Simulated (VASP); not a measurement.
All values below come from modified Becke-Johnson potential (mBJ), VASP's PBE PAW potentials (set 64) (plane waves; VASP 6.6.1).

VASP ran on this input.

POSCAR:
```
ZnSe
1
    4.0273312464     0.0000000000     0.0000000000
    0.0000000000     4.0273312464     0.0000000000
    0.0000000000     0.0000000000     5.5782687971
Zn Se
2 2
Direct
  0.0000000000   0.0000000000   0.0000000000
  0.5000000000   0.5000000000   0.5000000000
  0.5000000000   0.0000000000   0.2500000000
  0.0000000000   0.5000000000   0.7500000000
```

KPOINTS_OPT:
```
k-points along high-symmetry lines
15
Line-mode
Reciprocal
  0.000000   0.000000   0.000000 ! GAMMA
  0.500000   0.500000   0.000000 ! S

  0.000000   0.000000   0.000000 ! GAMMA
  0.000000   0.000000   0.500000 ! Z

  0.000000   0.000000   0.000000 ! GAMMA
  0.500000   0.000000   0.000000 ! X

  0.000000   0.000000   0.000000 ! GAMMA
  0.000000   0.500000   0.000000 ! Y

  0.000000   0.000000   0.000000 ! GAMMA
  0.500000   0.000000   0.500000 ! U

  0.000000   0.000000   0.000000 ! GAMMA
  0.000000   0.500000   0.500000 ! T

  0.500000   0.500000   0.000000 ! S
  0.500000   0.500000   0.500000 ! R

  0.000000   0.000000   0.500000 ! Z
  0.500000   0.500000   0.500000 ! R
```

### INCAR
```
# general
SYSTEM =ZnSe
PREC   =Accurate
ENCUT  =400
LREAL  =.FALSE.
LASPH  =.TRUE.

# electronic loop
EDIFF  =1E-6
NELM   =200
ALGO   =Normal
LMAXMIX=4
LMIXTAU=.TRUE.

# smearing
ISMEAR =0
SIGMA  =0.05

# functional
METAGGA=MBJ

# ions
ISIF   =0

# output
LWAVE  =.FALSE.
LCHARG =.FALSE.
LORBIT =11
```

### KPOINTS
```
Automatic mesh
0
Gamma
6 6 4
0 0 0
```

POTCAR, in this order: Zn Se (PBE.64 set). Program: vasp_std. Read from the step before: WAVECAR.

Output

OSZICAR:
```
       N       E                     dE             d eps       ncg     rms          rms(c)
DAV:   1     0.445390135496E+03    0.44539E+03   -0.55405E+00  1652   0.354E+01    0.558E+00
DAV:   2     0.445317889898E+03   -0.72246E-01   -0.34672E+00  1320   0.174E+01    0.107E+01
DAV:   3     0.445002891930E+03   -0.31500E+00   -0.19644E-01  1470   0.460E+00    0.125E+01
DAV:   4     0.446243210494E+03    0.12403E+01   -0.36048E-01  1320   0.529E+00    0.699E+00
DAV:   5     0.447372425878E+03    0.11292E+01   -0.60743E-01  1320   0.457E+00    0.270E+00
DAV:   6     0.447616628596E+03    0.24420E+00   -0.42379E-02  1332   0.174E+00    0.215E+00
DAV:   7     0.447851583349E+03    0.23495E+00   -0.34351E-02  1344   0.118E+00    0.134E+00
DAV:   8     0.448202076244E+03    0.35049E+00   -0.31837E-02  1320   0.130E+00    0.231E-01
DAV:   9     0.448073759044E+03   -0.12832E+00   -0.75394E-03  1332   0.829E-01    0.642E-01
DAV:  10     0.448228457449E+03    0.15470E+00   -0.23384E-03  1428   0.755E-01    0.931E-02
DAV:  11     0.448167477386E+03   -0.60980E-01   -0.33041E-03  1368   0.677E-01    0.142E-01
DAV:  12     0.448179610142E+03    0.12133E-01   -0.13736E-04  1356   0.104E-01    0.102E-01
DAV:  13     0.448186016822E+03    0.64067E-02   -0.14452E-05  1482   0.311E-02    0.105E-01
DAV:  14     0.448219594413E+03    0.33578E-01   -0.46700E-05  1332   0.681E-02    0.578E-03
DAV:  15     0.448219193547E+03   -0.40087E-03   -0.29214E-05  1320   0.499E-02    0.252E-02
DAV:  16     0.448221651726E+03    0.24582E-02   -0.23872E-06  1104   0.163E-02    0.523E-03
DAV:  17     0.448222143055E+03    0.49133E-03   -0.88108E-07   848   0.116E-02    0.427E-03
DAV:  18     0.448222549228E+03    0.40617E-03   -0.30072E-07   660   0.559E-03    0.241E-03
DAV:  19     0.448222856619E+03    0.30739E-03   -0.80737E-08   660   0.251E-03    0.206E-03
DAV:  20     0.448223028670E+03    0.17205E-03   -0.10069E-08   660   0.921E-04    0.122E-03
DAV:  21     0.448223216503E+03    0.18783E-03   -0.43815E-09   660   0.651E-04    0.352E-04
DAV:  22     0.448223137063E+03   -0.79440E-04   -0.68855E-09   660   0.646E-04    0.459E-04
DAV:  23     0.448223135863E+03   -0.11995E-05   -0.11863E-09   660   0.534E-04    0.321E-04
DAV:  24     0.448223172207E+03    0.36343E-04   -0.23431E-10   660   0.148E-04    0.134E-04
DAV:  25     0.448223174110E+03    0.19034E-05   -0.24388E-10   660   0.115E-04    0.141E-04
DAV:  26     0.448223190247E+03    0.16137E-04   -0.15131E-10   660   0.130E-04    0.153E-05
DAV:  27     0.448223187006E+03   -0.32410E-05   -0.41758E-11   660   0.517E-05    0.404E-05
DAV:  28     0.448223189760E+03    0.27539E-05   -0.17873E-11   660   0.406E-05    0.179E-05
DAV:  29     0.448223193617E+03    0.38577E-05   -0.10782E-12   660   0.128E-05    0.500E-06
DAV:  30     0.448223195712E+03    0.20947E-05   -0.17191E-12   660   0.130E-05    0.218E-06
DAV:  31     0.448223196246E+03    0.53429E-06   -0.23821E-12   660   0.104E-05
   1 F= 0.44822320E+03 E0= 0.44822320E+03  d E =-.438825E-14
       N       E                     dE             ncg
       N       E                     dE             ncg
       N       E                     dE             ncg
       N       E                     dE             ncg
```

**OUTCAR**
```
------------------------ aborting loop because EDIFF is reached ----------------------------------------
  volume of cell :       90.48
      direct lattice vectors                 reciprocal lattice vectors
     4.027331246  0.000000000  0.000000000     0.248303390  0.000000000  0.000000000
     0.000000000  4.027331246  0.000000000     0.000000000  0.248303390  0.000000000
     0.000000000  0.000000000  5.578268797     0.000000000  0.000000000  0.179267087
  FREE ENERGIE OF THE ION-ELECTRON SYSTEM (eV)
  ---------------------------------------------------
  free  energy   TOTEN  =       448.2231962464 eV

  energy  without entropy=      448.2231962464  energy(sigma->0) =      448.22319625

     CMBJ =    1.0000

     CMBJA=   -0.0120

     CMBJB=    1.0230

     CMBJE=    0.5000

    CMBJ =    1.2779

 total charge

# of ion       s       p       d       tot
------------------------------------------
    1        0.431   0.396   9.806  10.633
    2        0.431   0.396   9.806  10.633
    3        1.558   2.709   0.030   4.297
    4        1.558   2.709   0.030   4.297
--------------------------------------------------
tot          3.978   6.210  19.673  29.861
```
(Selected blocks of OUTCAR.)

### OUTCAR
```
 val. band max:        1.9608529020   @ k =   0.0000   0.0000   0.0000

 cond. band min:       4.7131385585   @ k =   0.0000   0.0000   0.0000


 Fermi energy:         2.2084510455

 k-point     1 :       0.0000    0.0000    0.0000
  band No.  band energies     occupation
      1     -11.1068      2.00000
      2     -10.1050      2.00000
      3      -4.3197      2.00000
      4      -4.3197      2.00000
      5      -4.3117      2.00000
      6      -4.1923      2.00000
      7      -4.0639      2.00000
      8      -4.0639      2.00000
      9      -3.8692      2.00000
     10      -3.8671      2.00000
     11      -3.8171      2.00000
     12      -3.7023      2.00000
     13      -2.2596      2.00000
     14      -0.1620      2.00000
     15      -0.1620      2.00000
     16       1.8888      2.00000
     17       1.8888      2.00000
     18       1.9609      2.00000
     19       4.7131      0.00000
     20       5.7685      0.00000
     21       6.2215      0.00000
     22       8.5668      0.00000

 k-point     2 :       0.1667    0.0000    0.0000
  band No.  band energies     occupation
      1     -10.9960      2.00000
      2     -10.1122      2.00000
      3      -4.3044      2.00000
      4      -4.3036      2.00000
      5      -4.2863      2.00000
      6      -4.1816      2.00000
      7      -4.0839      2.00000
      8      -4.0244      2.00000
      9      -3.8743      2.00000
     10      -3.8656      2.00000
     11      -3.8316      2.00000
     12      -3.6586      2.00000
     13      -2.2412      2.00000
     14      -0.6373      2.00000
     15       0.0094      2.00000
     16       0.8476      2.00000
     17       1.5963      2.00000
     18       1.8061      2.00000
     19       5.6122      0.00000
     20       6.1264      0.00000
     21       7.2003      0.00000
     22       8.4059      0.00000

 k-point     3 :       0.3333    0.0000    0.0000
  band No.  band energies     occupation
      1     -10.7129      2.00000
...
```

mBJ is a potential without an energy functional, so only the levels count.

The compound is ZnSe in the zinc blende structure. This cell is a film held at an in-plane strain of +1 % and +1 %.
